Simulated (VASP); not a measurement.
FeB (relaxed from the CsCl type structure, space group Pm-3m): computed properties

All values below come from PBEsol GGA, VASP's PBE PAW potentials (set 64) (plane waves; VASP).

```yaml
space_group: Pm-3m (221)
cell: a = b = c = 2.464 Å, α = β = γ = 90.00°
volume_per_atom: 7.48 Å³/atom
band gap (over mesh and band path): none (metal, semimetal or under 0.01 eV)
density: 7.40 g/cm³
```

FeB is taken in the cubic space group Pm-3m (No. 221), the CsCl type structure, Pearson symbol cP2. Cell: a = b = c = 2.4644 Å, α = β = γ = 90.00°. Fe on 1a sees 8 B at 2.134 Å and 6 Fe at 2.464 Å. B on 1b is surrounded by 8 Fe at 2.134 Å (cubic). (Neighbours: up to the widest gap in distance over summed covalent radii, below 1.35, at either atom; cation-cation and far metal-metal contacts left out.)

The structure was generated: FeB was put into the CsCl type type (Pm-3m), which need not be its known phase. It was relaxed first, which changed the volume by -32 %. Symmetry was kept, so distortions that lower it aren't found. No magnetic moments were set, so a magnetic state, which could lie lower and have a larger cell, isn't ruled out.
